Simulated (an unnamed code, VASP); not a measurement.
## Cross-check of Mo2NO2 (Mo2NO2 MXene, 2 layers, AB) between VASP and the unnamed code

Aim: how closely do two programs agree when they are given the same cell, functional and k mesh? The structure shown is the start of the unnamed-code relaxation below; VASP solves that cell, so the two are compared at the walk's first step.

Method: plane waves, with VASP 6.6.1 beside it; PBE with D3(BJ), in the unnamed code.

## (1) The starting structure

The cell holds 10 atoms: 4 O, 4 Mo and 2 N. Cell: a = 2.953 Å, b = 2.953 Å, c = 55.185 Å, α = 90.0°, β = 90.0°, γ = 120.0°. Vacuum lies along c.

Structure file:

```
O Mo N
1.0
     2.95324    0.00000    0.00000
    -1.47662    2.55758    0.00000
     0.00000    0.00000   55.18464
O Mo N
4 4 2
Direct
  0.33333 0.66667 0.39051
  0.66667 0.33333 0.47372
  0.66667 0.33333 0.52628
  0.00000 0.00000 0.60949
  0.66667 0.33333 0.41100
  0.33333 0.66667 0.45323
  0.00000 0.00000 0.54677
  0.66667 0.33333 0.58900
  0.00000 0.00000 0.43212
  0.33333 0.66667 0.56788
```

## (2) the unnamed code: relaxation, PBE with D3(BJ)

The unnamed code runs on its default PAW (the set named soft_2) files.

The two programs are compared at the cell with which this relaxation starts, whose forces are those of its first step.

input.yaml reads:

```yaml
crystal:
  lattice:
    - [2.953236, 0.0, 0.0]
    - [-1.476618, 2.5575773994, 0.0]
    - [0.0, 0.0, 55.1846380234]
  atoms:
    - { symbol: O, position: [0.3333333333, 0.6666666667, 0.3905072276] }
    - { symbol: Mo, position: [0.6666666667, 0.3333333333, 0.4110000912], spin: 1.0 }
    - { symbol: "N", position: [0.0, 0.0, 0.4321158996] }
    - { symbol: Mo, position: [0.3333333333, 0.6666666667, 0.4532317081], spin: 1.0 }
    - { symbol: O, position: [0.6666666667, 0.3333333333, 0.4737245717] }
    - { symbol: O, position: [0.6666666667, 0.3333333333, 0.5262754283] }
    - { symbol: Mo, position: [0.0, 0.0, 0.5467682919], spin: 1.0 }
    - { symbol: "N", position: [0.3333333333, 0.6666666667, 0.5678841004] }
    - { symbol: Mo, position: [0.6666666667, 0.3333333333, 0.5889999088], spin: 1.0 }
    - { symbol: O, position: [0.0, 0.0, 0.6094927724] }
  periodic: [true, true, false]
magnetization:
  spin_polarized: true
kpoints:
  mp_grid: { grid: [11, 11, 1] }
hamiltonian:
  xc: pbe
  dispersion: d3bj
scf:
  occupations: { method: fermi_dirac, width: 0.05 }
  convergence: { dr2_threshold: 1.0e-09 }
relax:
  f_tol: 0.015
  max_steps: 90
  cell: {}
output:
  write_potential: true
  write_density: true
  volumetric_format: npy
```

Started as:

```sh
$ dft run input.yaml --threads 4 --pin off --max-ram 6144MiB --backend cpu --events-out ev --progress --plain --runs-dir out
```

Numbers of over 12 decimals in the logs are rounded to 6 here.

Output:

```text
Warning: relax.cell: scf.convergence.dr2_threshold = 1e-9 eV is looser than the 2.05030952505e-10 eV advised for a relaxation that steers and ends on the stress (1e-10 eV for each atom of the cell: 10, times the square of relax.cell.stress_2d_tol = 0.05 N/m over 22.1 Å (the atoms' height at the walk's start and 5 Å past either face), 2.264e-2 GPa, over a crystal's default 0.05). What an SCF threshold leaves in a stress goes as its square root, and in the free energy as the threshold itself, and one threshold admits the most on a small cell: [figures from the program's tests cut] Set scf.convergence.dr2_threshold to 2.05030952505e-10 eV or tighter. [rest of the remark cut]
Engine: dft, aarch64-unknown-linux-gnu
Pseudopotentials: kind: paw
Pseudopotential: O, paw, valence charge 6, recommended cutoff 420 eV (normal), O.paw
Pseudopotential: Mo, paw, valence charge 14, recommended cutoff 420 eV (normal), Mo.paw
Pseudopotential: N, paw, valence charge 5, recommended cutoff 420 eV (normal), N.paw
Functional definition: PBE
  parameter kappa = 0.804
  parameter beta = 0.066725
  exchange = pbe_x(kappa = kappa, mu = beta*pi^2/3)
  correlation = pbe_c(beta = beta)
Crystal: 10 atoms, lattice volume = 416.817 Å³
Basis set: ecut = 420 eV, 8009 PW (Γ), exchange–correlation on 40×40×750 points (8 copies of the dense FFT grid, shifted against one another)
Bands: 57, of which v1, the nominal top of the filled ones, is band 45 counted from 1 (44 counted from 0)
Symmetry: 12 space group operations
Space group: P-3m1 (ITA 164), of the structure as read, at distance tolerance 7.5e-5 Å
Magnetic group: BNS 164.85 (UNI 1315), of the structure as read, at distance tolerance 7.5e-5 Å
k-points: 16 of 121
Non-local potential: O, projectors of the file, l = 0: 2, l = 1: 2, l = 2: 1
Non-local potential: Mo, projectors of the file, l = 0: 3, l = 1: 2, l = 2: 2, l = 3: 1
Non-local potential: N, projectors of the file, l = 0: 2, l = 1: 2, l = 2: 1
PAW form: soft (Blöchl's): semilocal exchange-correlation on the pseudo side does not see the compensation charge
PAW one-centre angular grid: O, 110 points (default); XC on 64 Gauss nodes
PAW one-centre angular grid: Mo, 590 points (default); XC on 64 Gauss nodes
PAW one-centre angular grid: N, 110 points (default); XC on 64 Gauss nodes
Initial density: superposition of atomic densities (neutral atoms: chi_scale 0, normalization atom)
Starting moments: Σ|m| = 4 μB on 4 of 10 sites
Initial wavefunctions: pseudopotential atomic-orbital guess
Functional: x = pbe(κ = 0.804, μ = 0.219515), c = pbe(β = 0.066725)
SCF iter   1: F=—  HF=-22877.450604 eV  |F-HF|=—  |Δ(HF+E_count)|=         —  Δρ=5.65e-2 (↑5.65e-2 ↓5.12e-2)  dr2=5.61e1  dr2_m=1.68e-1  M=2.352 μB ∫|m|=2.435 μB  β_m=0.30  ethr=3.10e-3  ⟨swp⟩=14.3  Hψ=12585  notcnv=0  defer=6
Mixer restart at iter 1: flushing history
preconditioner: auto → LDOS  [metal: Δε(μ)=0.031 eV  Ē_g=11.595 eV  σ=0.050 eV  W_gap=0.15  n_scr=36 (ndim 8)  ℏωp=13.9 eV  f_vac=0.727  D(μ)=5.84/eV (n_scr^D=26)]
spin=Collinear: LDOS preconditioning applied to the charge; magnetization (m = ρ↑ − ρ↓) channel mixes plain (no charge-response kernel on spin).
SCF iter   2: F=—  HF=-22868.325071 eV  |F-HF|=—  |Δ(HF+E_count)|=    9.13e0  Δρ=3.43e-2 (↑3.43e-2 ↓3.10e-2)  dr2=2.18e1  dr2_m=8.33e-2  M=2.238 μB ∫|m|=2.344 μB  β_m=0.53  ethr=3.10e-3  ⟨swp⟩=4.9  Hψ=5601  notcnv=0  defer=69
SCF iter   3: F=—  HF=-22863.572628 eV  |F-HF|=—  |Δ(HF+E_count)|=    4.75e0  Δρ=5.81e-3 (↑5.65e-3 ↓5.81e-3)  dr2=4.01e-1  dr2_m=8.97e-3  M=1.939 μB ∫|m|=2.040 μB  β_m=0.61  ethr=3.10e-3  ⟨swp⟩=4.9  Hψ=5950  notcnv=0  defer=65
SCF iter   4: F=—  HF=-22863.609943 eV  |F-HF|=—  |Δ(HF+E_count)|=   3.73e-2  Δρ=2.05e-3 (↑2.05e-3 ↓1.72e-3)  dr2=1.64e-2  dr2_m=6.25e-3  M=1.760 μB ∫|m|=1.838 μB  β_m=0.68  ethr=4.46e-4  ⟨swp⟩=4.2  Hψ=4416  notcnv=0  defer=56
SCF iter   5: F=—  HF=-22863.682387 eV  |F-HF|=—  |Δ(HF+E_count)|=         —  Δρ=3.88e-3 (↑3.88e-3 ↓3.85e-3)  dr2=2.05e-3  dr2_m=5.66e-2  M=0.991 μB ∫|m|=1.047 μB  β_m=0.68  ethr=1.83e-5  ⟨swp⟩=3.8  Hψ=4848  notcnv=0  defer=56
SCF iter   6: F=—  HF=-22863.683232 eV  |F-HF|=—  |Δ(HF+E_count)|=   8.45e-4  Δρ=2.54e-3 (↑2.40e-3 ↓2.54e-3)  dr2=3.67e-4  dr2_m=2.32e-2  M=0.717 μB ∫|m|=0.754 μB  β_m=0.59  ethr=2.27e-6  ⟨swp⟩=3.7  Hψ=4600  notcnv=0  defer=56
[...]
basis re-selected at this cell: Δ(F+E_penalty+E_count) = -2.468e-3 eV, ΔP = +0.015 N/m vs the last step (what re-selecting the basis moved, of the pressure what is left beyond the Pulay correction that the steps carried, after the strain that the cell walked since its last selection, with what the two solves' SCF thresholds leave and, on support functions, any second-order correction that the steps lacked; it is no m [...]
WARN: The output density's exchange-correlation potential varies sharply where the density is thin. Do not read a vacuum level from v_tot or v_xc, or from such a field of the output density. On a cell that repeats whose density bears no net charge and no dipole along the vacuum's axis use v_es (v_loc + v_h of the components); under efield.dipole_correction with no amplitude use v_es + v_field, which holds any externa [...]
SCF converged after 5 iterations
Magnetization: -0.0000 μB (45.0000 up, 45.0000 down)
Absolute magnetization: 0.0000 μB (∫|ρ↑−ρ↓|, with the PAW one-centre terms)
Spin contamination: 0.0000 ħ² per cell (⟨S²⟩ above its minimum at these occupations)
Per-site moments (μB) at R_I (Å): [(2.9205574847047823e-8, 0.862480), (-8.404162310311988e-7, 0.862480), (-1.5617418860700387e-7, 0.863175), (-5.66725003335026e-7, 0.861431), (2.6684118753144256e-8, 0.861431), (2.6684118750845686e-8, 0.861431), (-5.667250034529922e-7, 0.861431), (-1.561741885943522e-7, 0.863175), (-8.404162311761041e-7, 0.862480), (2.9205574772229165e-8, 0.862480)]
Free energy (F): -22864.948244 eV
Harris-Foulkes:  -22864.948244 eV  (|F-HF|=1.29e-7)
Internal energy: -22864.901841 eV  (E = F + TS)
E sigma→0 (E₀):  -22864.925042 eV
Entropy (-TS):   -0.046403 eV (-4.640 meV/atom)
Fermi energy:    -6.108573 eV
--- Per-component energies (eV) ---
  E_band       = -2344.273080
  E_kinetic    = 2731.054366
  E_local      = -813994.940245  (includes V_loc(G=0)·N_el)
  E_nonlocal   = 851.691236
  E_hartree    = 405133.332557
  E_xc         = -1149.387485
  E_vxc        = -1445.818501  (∫ρ·V_xc dr)
  E_paw        = -13689.260158  (= ΣΔE_a)
  E_vpaw       = -752.934873  (= ΣTr[D̂ρ^β])
  E_aug_tail   = 0.010025  (compensation charges beyond the density's cutoff)
  E_ewald      = 397255.229443
  E_disp       = -2.631580  (pairwise vdW)
  E_smearing   = -0.046403  (= −TS)
  E_closure    = -0.000000  (closes the sum)
  Σ components = -22864.948244   (vs F -22864.948244, Δ=0.00e0)
--- Forces (eV/Å), atoms counted from 1 ---
  atom   1  O     -0.00000000     0.00000000     0.00055533
  atom   2  Mo     0.00000000     0.00000000     0.00018080
  atom   3  N      0.00000000     0.00000000    -0.00160792
  atom   4  Mo     0.00000000    -0.00000000     0.00042704
  atom   5  O     -0.00000000    -0.00000000     0.00029579
  atom   6  O     -0.00000000     0.00000000    -0.00029579
  atom   7  Mo     0.00000000     0.00000000    -0.00042704
  atom   8  N      0.00000000    -0.00000000     0.00160792
  atom   9  Mo     0.00000000    -0.00000000    -0.00018080
  atom  10  O     -0.00000000    -0.00000000    -0.00055533
  max |Σ_I F_I| component: 3.70e-17 eV/Å
--- 2D stress c σ (N/m, compression-positive) ---
        0.016849      -0.000000      -0.000000
       -0.000000       0.016849      -0.000000
       -0.000000      -0.000000       0.000000
  P = ½ c Tr σ = 0.0168 N/m
--- Band table (eV; the first three rows and the last of 32) ---
  k-point 0 ↑: bands = [... 41 lower, -8.6030, -8.6026, -8.6026, -6.4547, -6.4098, -5.3792, -5.3792, -5.3770, ... 8 higher]
  k-point 1 ↑: bands = [... 41 lower, -8.0740, -8.0169, -8.0065, -6.6311, -6.5990, -5.3075, -5.3043, -5.1331, ... 8 higher]
  k-point 2 ↑: bands = [... 41 lower, -7.8195, -7.3806, -7.3697, -6.4938, -6.4538, -5.0072, -5.0046, -4.8900, ... 8 higher]
  k-point 15 ↓: bands = [... 41 lower, -7.1408, -6.8579, -6.8183, -6.6691, -6.6360, -4.7013, -4.6658, -4.4968, ... 8 higher]
  the weakly bound empty levels are not read free of the cell's end (no_gap_told)
--- Relaxed structure (9 steps of the walk, 9 accepted, 2 SCFs on fresh bases) ---
  F+E_penalty+E_count = -22864.94824378 eV   max|allowed force component| = 1.608e-3 eV/Å   (the final SCF, on the basis selected at the relaxed cell)
  cell:  # Å, volume = 471.8488 Å³
    - [3.142151, 0, 0]
    - [-1.571075, 2.721182, 0]
    - [0, 0, 55.1846380234]
  atoms:
    - { symbol: O, position: [0.333333, 0.666667, 0.398216] }
    - { symbol: Mo, position: [0.666667, 0.333333, 0.417054] }
    - { symbol: N, position: [1.388133849521874e-17, 1.1102230246484041e-17, 0.435953] }
    - { symbol: Mo, position: [0.333333, 0.666667, 0.454863] }
    - { symbol: O, position: [0.666667, 0.333333, 0.473608] }
    - { symbol: O, position: [0.666667, 0.333333, 0.526392] }
    - { symbol: Mo, position: [2.53718759108931e-18, 1.1102230246491232e-17, 0.545137] }
    - { symbol: N, position: [0.333333, 0.666667, 0.564047] }
    - { symbol: Mo, position: [0.666667, 0.333333, 0.582946] }
    - { symbol: O, position: [-1.007186716063389e-17, 1.1102230246491414e-17, 0.601784] }
```

The job ended after 4.5 min (4 threads of Arm Neoverse V1, shared host; peak memory 1.5 GiB).

(Part 1 of 2 ends here.)

[Lines on the potential files, build, host, timing and source positions are cut from VASP's logs without a mark.]

[Logs are printed without paths, hosts, clocks, repeated set-up lines and the standing remarks that a program may print on its own settings, such as how far it seeks lower states.]

[Hosts, paths, dates, database ids (printed as entryN), source tags and the programs' standing remarks are cut or masked in the printed files.]

[VASP runs that did not converge can be left out without a line of their own.]
